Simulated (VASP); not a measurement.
```yaml
crystal:
  lattice:
    - [-1.61540, 1.63418, 3.96506]
    - [1.61540, -1.63418, 3.96506]
    - [1.61540, 1.63418, -3.96506]
  atoms:
    - { symbol: Si, position: [0.66500, 0.66500, 0.00000] }
    - { symbol: Si, position: [0.33500, 0.33500, 0.00000] }
    - { symbol: W, position: [0.00000, 0.01659, 0.01659] }
```

The base run (VASP): PBE GGA, plane waves, VASP's PBE PAW potentials (set 64). Numerical set-up: PREC = Accurate, LASPH = .TRUE., LREAL = .FALSE., ADDGRID not set, 400 eV cut-off, 12×12×12 Γ-centred mesh, first-order Methfessel-Paxton smearing of 0.10 eV, potentials Si W_sv.

One setting is varied; ΔE counts from the base run. The base run took about 70 core-seconds. The timings are rough (shared machines, no repeats); factors under 2 mean little.

Pressures at a finite cut-off, here 400 eV, hold a Pulay part, which wasn't tested here.

```tsv
setting	cost over the base run	electronic steps	ΔE (meV/atom)	pressure (GPa)
PREC = Normal	about 1/2	12	0.0	-4.07
PREC = Low	within a factor of 2	12	-0.2	-4.07
base run	reference	12	0.0	-4.07
PREC = Single	within a factor of 2	12	0.0	-4.07
LASPH = .FALSE.	within a factor of 2	12	0.3	-4.07
ADDGRID = .TRUE.	within a factor of 2	12	0.0	-4.07
LREAL = Auto	about 2 times	12	-0.4	-4.06
```

Left out are runs that failed, have no time on record or changed the cell.

The compound is WSi2 in the MoSi2 type structure. The cell was not relaxed at this level, it is distorted from the ideal structure.
